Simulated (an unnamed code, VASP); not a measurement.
## Two plane-wave programs on HfTa

INCAR

```
PREC = Accurate
ENCUT = 600
EDIFF = 1E-6
ISMEAR = 0
SIGMA = 0.1
LREAL = False
LASPH = True
NELM = 100
ALGO = Normal
ISIF = 3
LWAVE = False
LCHARG = False
GGA = PE
IBRION = 2
NSW = 90
EDIFFG = -0.04
```

The input KPOINTS:

```
Automatic mesh
0
Gamma
  6 6 6
```

POSCAR

```
HfTa
1.0
    0.0000000000      2.6082596200      2.6082596200
    2.6082596200      0.0000000000      2.6082596200
    2.6082596200      2.6082596200      0.0000000000
Hf Ta
1 1
Direct
    0.0000000000      0.0000000000      0.0000000000
    0.5000000000      0.5000000000      0.5000000000
```

Input for the unnamed code:

```yaml
crystal:
  lattice:
    - [0.0, 2.60825962, 2.60825962]
    - [2.60825962, 0.0, 2.60825962]
    - [2.60825962, 2.60825962, 0.0]
  atoms:
    - { symbol: Hf, position: [0.0, 0.0, 0.0] }
    - { symbol: Ta, position: [0.5, 0.5, 0.5] }
basis:
  ecutwfc: 420
kpoints:
  mp_grid: { grid: [6, 6, 6] }
hamiltonian:
  xc: pbe
scf:
  occupations: { method: gaussian, width: 0.1 }
  lower_state_search: "off"
output:
  forces: true
  stress: true
  eigenvalues: true
relax:
  adjacent_minimum: "off"
  f_tol: 0.04
  max_steps: 70
  cell: { stress_tol: 0.4 }
```

Change from the starting cell: species swapped into the TmAs type (Fm-3m, No. 225).

Alike in both runs: task relaxation of cell and atoms; functional PBE; k mesh 6 × 6 × 6; occupations gaussian, width 0.1 eV; no spin polarisation.

|  | VASP | unnamed code |
| --- | --- | --- |
| version | VASP 6.6.1 | unnamed code |
| potentials or method | VASP PAW PBE potentials, release 64 (Hf_pv, Ta_pv) | scalar-relativistic, plane waves, PAW |
| plane-wave cutoff (eV) | 600 | 420 |
| valence electrons in the cell | 21 | 39 |

```tsv
	VASP	unnamed code	unnamed code less VASP
gap on the k mesh at the Fermi level, each at its own relaxed structure (eV)	none	none	-
relaxed volume (Å³/atom)	22.54	22.46	-0.077
relaxed cell length with the largest relative difference (Å)	3.995	3.990	-0.0046
energy change over the relaxation (meV/atom)	-437	-443	-6.1
```

A gap of «none» marks a metal or a gap that the smearing closes. The two sets of potentials don't hold the same shells in valence.

Caveats: the volume moved by over 15 % (VASP). The runs have no spin-orbit coupling, so splittings on Hf, Ta are missing.

Cost of the runs:

|  | unnamed code | VASP |
| --- | --- | --- |
| wall time | 11 s | not given |
| run on | 1 thread | 1 core |
| processor | Arm Neoverse N1 | Intel Xeon 6975P-C (Granite Rapids) |
| launch command | `dft run input.yaml --threads 1 --pin off --max-ram 2048MiB --backend cpu --events-out ev --progress --plain --runs-dir out` | `mpirun -np 1 vasp_std > vasp.out` |

Each time is that of a single run on a host shared with other jobs, which can slow it. The unnamed code's time covers its whole relaxation, of 5 steps. The unnamed code was a development build.
